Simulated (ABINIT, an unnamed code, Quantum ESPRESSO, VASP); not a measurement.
**Code comparison for Te2Au (C2/m, 3 atoms in the cell)**

Self-consistent single point.

```
CELL_PARAMETERS angstrom
      3.62209    -2.10455     0.00000
      3.62209     2.10455     0.00000
     -0.01077     0.00000     5.19449
ATOMIC_POSITIONS crystal
  Te 0.31867 0.31867 0.28912
  Te 0.68133 0.68133 0.71088
  Au 0.00000 0.00000 0.00000
```

All programs got the same cell, k-point mesh and kind of occupations (in the unnamed code's words: kpoints.mp_grid.grid = 7 7 5; scf.occupations.method = gaussian; scf.occupations.width = 0.1 eV); potentials, basis and cutoffs are each program's usual ones.

```tsv
code	model	pressure (GPa)	largest force (eV/Å)	cutoff
unnamed code	PBEsol, PAW files made with PBE	-2.65	0.093	default
Quantum ESPRESSO	PBEsol, GBRV 1.5 ultrasoft (PBESOL) pseudopotentials	-2.37	0.101	40 Ry
VASP	PBEsol, VASP's PBE PAW potentials (set 64)	-2.82	0.095	300 eV
ABINIT	PBEsol, norm-conserving pseudopotentials (PseudoDojo nc-sr-04 PBEsol standard)	-2.73	0.096	41 Ha
```

The spread over the programs that give each value: pressure within 0.45 GPa; largest force within 0.008 eV/Å.

The starting cell comes from a database of computed structures (which also holds hypothetical and non-ambient phases and stackings), without a prior relaxation at this level. On the unnamed code's run: Spin-orbit coupling is off.

Problem. Why do the programs differ, and what cannot be compared?

Solution. Differences of this kind can come from the potentials, where these differ, and from what each basis and cutoff leave unconverged. The valence holds different numbers of electrons (unnamed code 51, Quantum ESPRESSO 23, VASP 23, ABINIT 51). The zero of total energies and Fermi levels follows the potentials and each program's conventions, so they are not compared here. The unnamed code's pressure is given at a fixed set of plane waves, as the other plane-wave codes print theirs; with its correction for the finite basis it is -2.61 GPa. In the force vectors, Quantum ESPRESSO (by 0.094) lies more than 0.08 eV/Å from the median of the plane-wave programs.

VASP's run is marked for a possible Pulay error in its stress at this cutoff; no cutoff test was made.

Left out of this page: GPAW, CP2K, Elk, FLEUR and SIESTA (not drawn, or without a comparable value).

Keys are those of the unnamed code.
